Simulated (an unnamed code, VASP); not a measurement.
# Si26MoC27 (Mo_Si): VASP beside the unnamed code, part 2 of 2

Wanted: the spread between two codes on one cell, functional and k mesh. Of the first pair: The structure shown is the start of the unnamed-code relaxation below; VASP solves that cell, so the two are compared at the walk's first step.

VASP 6.6.1 and the unnamed code.

So far. Step 3 (VASP: single point, r2SCAN, start cell, pair 1): The run ends at a pressure of 0.49 GPa, with forces up to 4.3 eV/Å.

### Step 4. Differences

Known differences besides the potentials themselves: VASP starts from the moments at which the unnamed code ended; VASP keeps PBE cores, the unnamed code makes them for the functional; fixed occupations in the unnamed code, narrow Gaussian smearing in VASP; the cutoff is 500 eV in the unnamed code and 580 eV in VASP (PREC = Accurate, projectors in real space). Total energies have different zeros and are not compared.

Forces on 7 of the 54 atoms, those with the largest forces and the largest differences (eV/Å; atoms numbered as in POSCAR):

```csv
atom,"unnamed code x, y, z","VASP x, y, z"
Si3,"2.016, -0.396, -0.272","2.009, -0.397, -0.272"
Si7,"-0.059, 0.561, -2.178","-0.060, 0.555, -2.171"
Si14,"1.253, -0.004, -1.947","1.249, -0.003, -1.941"
C35,"1.655, -2.854, -2.639","1.714, -2.910, -2.692"
C43,"-2.335, -1.820, 2.629","-2.382, -1.868, 2.674"
C44,"0.578, 1.976, 1.630","0.618, 2.014, 1.672"
Mo54,"-1.445, 1.768, 0.238","-1.466, 1.803, 0.234"
```

The forces differ by 13 meV/Å r.m.s., which is 1.3 % of the r.m.s. force of 0.984 eV/Å (both taken over all components). Moments aren't recorded for both runs of this pair, so they may hold unlike magnetic states. The cell carries a charge of +1 e against a uniform background, so its pressure also hangs on how the neutralising background is counted, and in a defect's cell a gap may be the spacing between its levels.

### Step 5. The unnamed code: relaxation, r2SCAN

This run makes the geometry at which the two programs are then compared.

The structure compared here is the end of the unnamed-code relaxation.

This is the run of step 2 again, met here at its other cell.

### Step 6. VASP: single point, r2SCAN, relaxed atoms in a fixed cell, pair 2

The same cell, functional and mesh now go to VASP, with its own data sets.

INCAR

```
SYSTEM = Si26MoC27
PREC = Accurate
ENCUT = 580
EDIFF = 1E-06
NELM = 200
ISMEAR = 0
SIGMA = 0.01
LREAL = Auto
ALGO = Normal
METAGGA = R2SCAN
LASPH = .TRUE.
NELECT = 225
NBANDS = 152
ISPIN = 2
MAGMOM = 0 0 0 0 -0 -0 0.01 -0 0 0 0 0.01 0 -0 0.01 0 0 0 0 0 0 0 0 0 0.01 0 -0 0 -0 -0 0 -0 -0 0 -0.01 -0 -0 0 0 -0 -0.01 -0 -0.01 -0.01 -0 -0 -0 -0 -0 0 0 -0 -0 0.49
LMAXMIX = 4
LORBIT = 11
LWAVE = .FALSE.
LCHARG = .FALSE.
ISIF = 2
ISYM = 0
NUPDOWN = 1
GGA_COMPAT = .FALSE.
LMIXTAU = .TRUE.
KPAR = 4
```

POSCAR

```
Si26MoC27
1.0
    0.0000000000      6.5348887300      6.5348887300
    6.5348887300      0.0000000000      6.5348887300
    6.5348887300      6.5348887300      0.0000000000
Si C Mo
26 27 1
Direct
    0.9990003673      0.0006428364      0.0000416753
    0.9990785752      0.0005075292      0.3327524513
    0.9972176306      0.0043041200      0.6653613572
    0.9990072240      0.3332823662      0.0000024494
    0.9997502976      0.3330490981      0.3334241738
    0.9988005246      0.3340063360      0.6661136152
    0.9968002056      0.6653453810      0.0053890279
    0.9997082520      0.6667212349      0.3333821282
    0.9973818503      0.6659745420      0.6653654134
    0.3319851481      0.0006995215      0.9996041689
    0.3316874811      0.0043041200      0.3308915068
    0.3311012369      0.0061782812      0.6647751129
    0.3316708657      0.3315849945      0.0037185704
    0.3324397391      0.3340063360      0.3324744007
    0.3310089428      0.3312852990      0.6646828189
    0.3318026014      0.6660314706      0.0039816913
    0.3316915373      0.6659745420      0.3310557264
    0.6664159300      0.0002194526      0.0000898061
    0.6663677992      0.0006428364      0.3326742434
    0.6659302928      0.0006995215      0.6656590242
    0.6662967427      0.3333777715      0.9999706188
    0.6663285733      0.3332823662      0.3326811000
    0.6700446944      0.3315849945      0.6653447418
    0.6664294895      0.6663014377      0.0001033656
    0.6717151518      0.6653453810      0.3304740816
    0.6703078151      0.6660314706      0.6654764775
    0.0827289613      0.0836296252      0.0830330652
    0.0828788984      0.0830615583      0.4165527745
    0.0820221755      0.0842083450      0.7497616610
    0.0827083188      0.4162633334      0.0836716991
    0.0826850644      0.4169576000      0.4163589405
    0.0819616410      0.4169842232      0.7497665090
    0.0827893301      0.7503699454      0.0835861745
    0.0828509051      0.7504746368      0.4165247813
    0.0698038432      0.7531275710      0.7563779398
    0.4164987821      0.0832453794      0.0825358947
    0.4160877850      0.0842083450      0.4156960516
    0.4160982630      0.0837033830      0.7497721391
    0.4162208087      0.4172379764      0.0824529344
    0.4160926330      0.4169842232      0.4156355172
    0.4188392844      0.4042522536      0.7525131605
    0.4164982973      0.7507571360      0.0827564623
    0.4227040637      0.7531275710      0.4034777194
    0.4194629544      0.7572350207      0.7531368304
    0.7493468671      0.0836625047      0.0830207432
    0.7493591891      0.0836296252      0.4164028374
    0.7488620186      0.0832453794      0.7501726582
    0.7493555983      0.4170299389      0.0830294744
    0.7499978229      0.4162633334      0.4163821949
    0.7487790584      0.4172379764      0.7498946848
    0.7492824936      0.7504784757      0.0829563698
    0.7499122984      0.7503699454      0.4164632062
    0.7490825862      0.7507571360      0.7501721734
    0.3330585025      0.6673892301      0.6667323786
```

KPOINTS

```
Points of the shifted mesh
8
Reciprocal
 0.2500000000  0.2500000000  0.2500000000 1
 0.2500000000  0.2500000000  0.7500000000 1
 0.2500000000  0.7500000000  0.2500000000 1
 0.2500000000  0.7500000000  0.7500000000 1
 0.7500000000  0.2500000000  0.2500000000 1
 0.7500000000  0.2500000000  0.7500000000 1
 0.7500000000  0.7500000000  0.2500000000 1
 0.7500000000  0.7500000000  0.7500000000 1
```

Potentials, in the order of the species: Si, C and Mo_sv (PBE family, release 64).

The run is started by

```bash
mpirun -np 8 vasp_std
```

Numbers of over 12 decimals in the logs are rounded to 6 here.

The program printed:

```text
[banner, memory and clock lines left out]
running    8 mpi-ranks, on    1 nodes
[...]
[... a notice as in an earlier step ...]

 [... a notice as in an earlier step ...]

 LDA part: xc-table for (None), standard interpolation
 POSCAR, INCAR and KPOINTS ok, starting setup
[...]
entering main loop
       N       E                     dE             d eps       ncg     rms          rms(c)
DAV:   1     0.724169016584E+03    0.72417E+03   -0.11579E+05  5008   0.152E+03
DAV:   2    -0.545572292172E+03   -0.12697E+04   -0.11967E+04  5960   0.270E+02
DAV:   3    -0.631254563551E+03   -0.85682E+02   -0.84639E+02  5928   0.655E+01
DAV:   4    -0.633172048127E+03   -0.19175E+01   -0.19083E+01  5840   0.106E+01
DAV:   5    -0.633223086433E+03   -0.51038E-01   -0.50966E-01  5816   0.166E+00BRMIX: very serious problems
 the old and the new charge density differ
 old charge density:   226.00000 new  225.00000
BRMIX: very serious problems
 the old and the new charge density differ
 old charge density:   226.00000 new  225.00000
BRMIX: very serious problems
 the old and the new charge density differ
 old charge density:   226.00000 new  225.00000
BRMIX: very serious problems
 the old and the new charge density differ
 old charge density:   226.00000 new  225.00000
    0.601E+01
DAV:   6    -0.566721241722E+03    0.66502E+02   -0.19306E+02  5616   0.288E+01    0.287E+01
DAV:   7    -0.543480888420E+03    0.23240E+02   -0.32228E+01  5672   0.189E+01    0.190E+01
DAV:   8    -0.543815007153E+03   -0.33412E+00   -0.12153E+01  5616   0.724E+00    0.895E+00
DAV:   9    -0.544403881307E+03   -0.58887E+00   -0.27582E+00  5488   0.408E+00    0.400E+00
[...]
DAV:  16    -0.544537603086E+03   -0.22580E-05   -0.46917E-05  5504   0.164E-02    0.124E-02
DAV:  17    -0.544537605094E+03   -0.20078E-05   -0.10022E-05  5680   0.833E-03    0.734E-03
DAV:  18    -0.544537605532E+03   -0.43774E-06   -0.30089E-06  3800   0.486E-03
   1 F= -.54453761E+03 E0= -.54453761E+03  d E =-.242200E-16  mag=     1.0000
```

Hardware: 8 MPI ranks of Intel Xeon 6975P-C (Granite Rapids), shared host.

Parts of OUTCAR (step 6):

```text
  FREE ENERGIE OF THE ION-ELECTRON SYSTEM (eV)
  ---------------------------------------------------
  free  energy   TOTEN  =      -544.5376055315 eV

  energy  without entropy=     -544.5376055315  energy(sigma->0) =     -544.53760553

 magnetization (x)
# of ion       s       p       d       tot
------------------------------------------
    1        0.000   0.000   0.000   0.000
    2        0.000   0.000   0.000   0.000
    3        0.002   0.002   0.000   0.005
    4        0.000   0.000   0.000   0.000
    5        0.000  -0.001   0.000  -0.000
    6       -0.000  -0.000   0.000  -0.000
    7        0.005   0.010   0.000   0.015
    8        0.000  -0.000   0.000  -0.000
    9        0.002   0.003   0.000   0.005
   10        0.000   0.000   0.000   0.001
   11        0.002   0.002   0.000   0.005
   12        0.005   0.010   0.000   0.015
   13        0.002   0.002   0.000   0.005
[...]
--------------------------------------------------
tot          0.052   0.014   0.795   0.861
```

The run ends at a pressure of -1.05 GPa, with forces up to 0.045 eV/Å.

### Step 7. Differences

What differs besides the data sets and the points named for the pairs above, as far as they apply: site moments are counted in spheres of each program's own size. Total energies have different zeros and are not compared.

Compared:

```csv
quantity,unnamed code,VASP,difference
"total moment, fixed by the input (μB)",1.00,1.00,0.00
moment on Mo54 (μB),0.49,0.81,-0.32
```

The largest component of a force difference here is 27 meV/Å. The cell carries a charge of +1 e against a uniform background, so its pressure also hangs on how the neutralising background is counted, and in a defect's cell a gap may be the spacing between its levels.

### Step 8. Results

| Property | Result |
| --- | --- |
| r.m.s. force difference (single point, r2SCAN, start cell, pair 1) | 1.3 % of the r.m.s. force |
| difference in moment on Mo54 (single point, r2SCAN, relaxed atoms in a fixed cell, pair 2) | -0.32 μB |
| r.m.s. force difference (single point, r2SCAN, relaxed atoms in a fixed cell, pair 2) | 6.8 meV/Å |

What this shows: The r.m.s. force difference is 6.8 meV/Å (single point, r2SCAN, relaxed atoms in a fixed cell, pair 2), within the 12 meV/Å picked in this series as the mark of a large difference. How closely two codes agree says nothing of how well the functional describes the real material.

[Lines on the potential files, build, host, timing and source positions are cut from VASP's logs without a mark.]

[Logs are printed without paths, hosts, clocks, repeated set-up lines and the standing remarks that a program may print on its own settings, such as how far it seeks lower states.]

[Hosts, paths, dates, database ids (printed as entryN), source tags and the programs' standing remarks are cut or masked in the printed files.]

[VASP runs that did not converge can be left out without a line of their own.]
